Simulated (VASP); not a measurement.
These are LDA (Ceperley-Alder, Perdew-Zunger), VASP's LDA PAW potentials (set 64) (plane waves; VASP) values, at a cut-off far too low for Ni.

Input for VASP

**POSCAR**
```
SiNi
1
    5.2191770000     0.0000000000     0.0000000000
    0.0000000000     3.3714520000     0.0000000000
    0.0000000000     0.0000000000     5.6538840000
Si Ni
4 4
Direct
  0.8210900000   0.7500000000   0.5823200000
  0.1789100000   0.2500000000   0.4176800000
  0.6789100000   0.2500000000   0.0823200000
  0.3210900000   0.7500000000   0.9176800000
  0.5079500000   0.2500000000   0.6885200000
  0.4920500000   0.7500000000   0.3114800000
  0.9920500000   0.7500000000   0.1885200000
  0.0079500000   0.2500000000   0.8114800000
```

INCAR:
```
# general
SYSTEM   =  SiNi
PREC     =  Accurate
ENCUT    =  150
LREAL    =  .False.
LASPH    =  .True.

# electronic loop
EDIFF    =  1E-03
NELM     =  100
ALGO     =  Normal
LMAXMIX  =  4

# smearing
ISMEAR   =  0
SIGMA    =  0.2

# ions
ISIF     =  2

# output
LWAVE    =  .False.
LCHARG   =  .False.
```

### KPOINTS
```
K-points
0
gamma
 4 4 4
```

POTCAR, in this order: Si Ni (LDA.64 set). Program: vasp_std.

What VASP printed:

### OUTCAR
```
 ion  position               nearest neighbor table
   1  0.821  0.750  0.582-   6 2.30   8 2.34   8 2.34   7 2.40   5 2.42   5 2.42   2 2.68   2 2.68
  LATTYP: Found a simple orthorhombic cell.
 ALAT       =     3.3714520000
 B/A-ratio  =     1.5480502169
 C/A-ratio  =     1.6769878379
 Subroutine PRICEL returns:
 Original cell was already a primitive cell.
 Subroutine GETGRP returns: Found  8 space group operations
The static configuration has the point symmetry S_2 .
 The point group associated with its full space group is D_2h.
The dynamic configuration has the point symmetry S_2 .
 Subroutine INISYM returns: Found  8 space group operations
 Subroutine IBZKPT returns following result:
 Found     27 irreducible k-points:

 Following reciprocal coordinates:
            Coordinates               Weight
  0.000000  0.000000  0.000000      1.000000
  0.250000  0.000000  0.000000      2.000000
  0.500000  0.000000  0.000000      1.000000
  0.000000  0.250000  0.000000      2.000000
  0.250000  0.250000  0.000000      4.000000
  0.500000  0.250000  0.000000      2.000000
  0.000000  0.500000  0.000000      1.000000
  0.250000  0.500000  0.000000      2.000000
  0.500000  0.500000  0.000000      1.000000
  0.000000  0.000000  0.250000      2.000000
  0.250000  0.000000  0.250000      4.000000
  0.500000  0.000000  0.250000      2.000000
  0.000000  0.250000  0.250000      4.000000
  0.250000  0.250000  0.250000      8.000000
  0.500000  0.250000  0.250000      4.000000
  0.000000  0.500000  0.250000      2.000000
  0.250000  0.500000  0.250000      4.000000
  0.500000  0.500000  0.250000      2.000000
  0.000000  0.000000  0.500000      1.000000
  0.250000  0.000000  0.500000      2.000000
  0.500000  0.000000  0.500000      1.000000
  0.000000  0.250000  0.500000      2.000000
  0.250000  0.250000  0.500000      4.000000
  0.500000  0.250000  0.500000      2.000000
  0.000000  0.500000  0.500000      1.000000
  0.250000  0.500000  0.500000      2.000000
  0.500000  0.500000  0.500000      1.000000
   k-points           NKPTS =     27   k-points in BZ     NKDIM =     27   number of bands    NBANDS=     33
   number of dos      NEDOS =    301   number of ions     NIONS =      8
   total plane-waves  NPLWV =   8064
   dimension x,y,z NGX =    24 NGY =   14 NGZ =   24
   dimension x,y,z NGXF=    48 NGYF=   28 NGZF=   48
   ions per type =               4   4
   PREC   = accura    normal or accurate (medium, high low for compatibility)
   ISTART =      0    job   : 0-new  1-cont  2-samecut
   ICHARG =      2    charge: 1-file 2-atom 10-const
   ISPIN  =      1    spin polarized calculation?
   LNONCOLLINEAR =      F non collinear calculations
   LSORBIT =      F    spin-orbit coupling
   INIWAV =      1    electr: 0-lowe 1-rand  2-diag
   ENCUT  =  150.0 eV  11.02 Ry    3.32 a.u.   5.21  3.37  5.65*2*pi/ulx,y,z
   NELM   =    100;   NELMIN=  2; NELMDL= -5     # of ELM steps
   EDIFF  = 0.1E-02   stopping-criterion for ELM
   LREAL  =      F    real-space projection
   NLSPLINE    = F    spline interpolate recip. space projectors
   LMAXMIX     =    4 max onsite mixed and CHGCAR
   VOSKOWN=      0    Vosko Wilk Nusair interpolation
   EDIFFG = 0.1E-01   stopping-criterion for IOM
   NSW    =      0    number of steps for IOM
   NBLOCK =      1;   KBLOCK =      1    inner block; outer block
   IBRION =     -1    ionic relax: 0-MD 1-quasi-New 2-CG
   NFREE  =      0    steps in history (QN), initial steepest desc. (CG)
   ISIF   =      2    stress and relaxation
   ISYM   =      2    0-nonsym 1-usesym 2-fastsym
   TEIN   =    0.0    initial temperature
   TEBEG  =    0.0;   TEEND  =   0.0 temperature during run
   SMASS  =  -3.00    Nose mass-parameter (am)
...
```

**OSZICAR**
```
       N       E                     dE             d eps       ncg     rms          rms(c)
DAV:   1     0.998774597747E+02    0.99877E+02   -0.11426E+04  1782   0.598E+02
DAV:   2    -0.507907243449E+02   -0.15067E+03   -0.14624E+03  1995   0.166E+02
DAV:   3    -0.570140141808E+02   -0.62233E+01   -0.61684E+01  2172   0.347E+01
DAV:   4    -0.570915387882E+02   -0.77525E-01   -0.77387E-01  2042   0.382E+00
DAV:   5    -0.570928791297E+02   -0.13403E-02   -0.13392E-02  2022   0.416E-01    0.588E+01
DAV:   6    -0.597907544370E+02   -0.26979E+01   -0.53732E+02  1830   0.159E+02    0.342E+01
DAV:   7    -0.333036717702E+02    0.26487E+02   -0.86058E+01  1967   0.687E+01    0.134E+01
DAV:   8    -0.376152822761E+02   -0.43116E+01   -0.55073E+01  2157   0.457E+01    0.219E+01
DAV:   9    -0.323941678926E+02    0.52211E+01   -0.37248E+01  1905   0.408E+01    0.475E+00
DAV:  10    -0.323489400926E+02    0.45228E-01   -0.11735E+00  1886   0.635E+00    0.357E+00
DAV:  11    -0.323897688659E+02   -0.40829E-01   -0.35038E-02  2131   0.117E+00    0.387E+00
DAV:  12    -0.323721745658E+02    0.17594E-01   -0.11661E+00  1999   0.735E+00    0.200E+00
DAV:  13    -0.323198832113E+02    0.52291E-01   -0.11497E-01  1903   0.238E+00    0.140E+00
DAV:  14    -0.323038753844E+02    0.16008E-01   -0.19695E-02  1866   0.667E-01    0.940E-01
DAV:  15    -0.322955955880E+02    0.82798E-02   -0.10503E-02  1977   0.485E-01    0.544E-01
DAV:  16    -0.322937238862E+02    0.18717E-02   -0.44575E-03  1738   0.363E-01    0.257E-01
DAV:  17    -0.322936494927E+02    0.74394E-04   -0.39482E-04   931   0.115E-01
   1 F= -.32293649E+02 E0= -.32275274E+02  d E =-.367502E-01
```

OUTCAR:
```
------------------------ aborting loop because EDIFF is reached ----------------------------------------
  FORCE on cell =-STRESS in cart. coord.  units (eV):
  Direction    XX          YY          ZZ          XY          YZ          ZX
  --------------------------------------------------------------------------------------
  Total     -204.7185394   -208.8526177   -206.1134562     -0.0000000      0.0000000      0.0000000
  in kB    -3296.8702559  -3363.4471271  -3319.3345617     -0.0000000      0.0000000      0.0000000
  external PRESSURE =   -3326.5506482 kB  Pullay stress =       0.0000000 kB
  volume of cell :       99.49
      direct lattice vectors                 reciprocal lattice vectors
     5.219177000  0.000000000  0.000000000     0.191601090  0.000000000  0.000000000
     0.000000000  3.371452000  0.000000000     0.000000000  0.296608108  0.000000000
     0.000000000  0.000000000  5.653884000     0.000000000  0.000000000  0.176869564
 POSITION                                       TOTAL-FORCE (eV/Angst)
 -----------------------------------------------------------------------------------
      4.28541      2.52859      3.29237        -0.357419     -0.000000      0.067245
      0.93376      0.84286      2.36151         0.357419      0.000000     -0.067245
      3.54335      0.84286      0.46543         0.357419     -0.000000      0.067245
      1.67583      2.52859      5.18846        -0.357419     -0.000000     -0.067245
      2.65108      0.84286      3.89281         0.192864     -0.000000     -0.288940
      2.56810      2.52859      1.76107        -0.192864     -0.000000      0.288940
      5.17768      2.52859      1.06587        -0.192864     -0.000000     -0.288940
      0.04149      0.84286      4.58801         0.192864     -0.000000      0.288940
 -----------------------------------------------------------------------------------
    total drift:                                0.000000      0.000000      0.000000
  FREE ENERGIE OF THE ION-ELECTRON SYSTEM (eV)
  ---------------------------------------------------
  free  energy   TOTEN  =       -32.2936494927 eV

  energy  without entropy=      -32.2568993103  energy(sigma->0) =      -32.27527440
```
(Selected blocks of OUTCAR.)

A cut-off of 150 eV is far too low for Ni's 3d states, so the total energy and forces are not converged either. The huge negative pressure is mostly a Pulay error of the small basis, not a property of SiNi or of LDA, and would pull relaxed volumes low.

The structure comes from a computed database's SiNi entry (orthorhombic, Pnma). The cell was not relaxed at this level. The k-mesh is coarse (spacing up to 0.47 per Å, 2π included), so the numbers may not be converged in it. The run is one of a series of settings (EDIFF = 1E-03, ENCUT = 150, GGA removed, KPOINTS 4×4×4 Γ-centred mesh, POTCAR Si Ni (LDA.64 set) against the base run), some of them coarse on purpose. The run is not spin-polarised, so no magnetic state was tried.
